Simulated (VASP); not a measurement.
Here is a VASP 6.6.1 calculation.

POSCAR

```
TaNi3
1.0
   -4.3922420000      0.0000000000      0.0000000000
   -1.4003850000      3.2218690000      0.0000000000
    0.0000000000      0.0000000000    -19.2154541700
Ni Ta
3 1
Direct
    0.3534720000      0.8400080000      0.5137679600
    0.1609850000      0.4491530000      0.4423522800
    0.9361480000      0.5335480000      0.5576477200
    0.7772800000      0.1174550000      0.4704836200
```

File INCAR.step1:

```
SYSTEM = TaNi3
PREC = Accurate
ENCUT = 520
ISMEAR = -5
SIGMA = 0.1
LREAL = .FALSE.
LASPH = .TRUE.
NELM = 100
LMAXMIX = 4
LDIPOL = .TRUE.
IDIPOL = 3
DIPOL = 0.5 0.5 0.496
NBANDS = 28
EFIELD = -0.293
GGA = PE
ALGO = Normal
EDIFF = 1E-4
LWAVE = .TRUE.
LCHARG = .FALSE.
```

Contents of INCAR.step2:

```
SYSTEM = TaNi3
PREC = Accurate
ENCUT = 520
EDIFF = 1E-6
ISMEAR = -1
SIGMA = 0.1
LREAL = .FALSE.
LASPH = .TRUE.
NELM = 100
ALGO = Normal
ISIF = 2
LWAVE = .FALSE.
LCHARG = .FALSE.
LMAXMIX = 4
LDIPOL = .TRUE.
IDIPOL = 3
DIPOL = 0.5 0.5 0.496
METAGGA = R2SCAN
LMIXTAU = .TRUE.
LORBIT = 11
NBANDS = 28
EFIELD = -0.293
ISTART = 1
```

The input KPOINTS:

```
Automatic mesh
0
Gamma
  5 6 1
  0.5 0 0
```

Potentials or basis: VASP PAW PBE potentials, release 64 (Ni, Ta_pv).

Run with:

```sh
$ cat potpaw_PBE.64/Ni/POTCAR potpaw_PBE.64/Ta_pv/POTCAR > POTCAR
$ cp INCAR.step1 INCAR
$ mpirun -np 1 vasp_std > vasp.out
$ cp INCAR.step2 INCAR
$ mpirun -np 1 vasp_std > vasp.out
```

(1) Predict the band gap on the k mesh.

(2) What does it give for the largest force?

Results:

(1) none (metal or under the smearing width).

(2) 1.354 eV/Å.

Caveat: the PAW data sets were made with another functional, which shifts forces and pressure a little; tetrahedron occupations give inexact forces and stress in metals.

The r2SCAN single point behind this (4 atoms in its input) took 10 min of wall time on one MPI rank of Intel Xeon Platinum 8488C (Sapphire Rapids). The host was shared with other jobs.
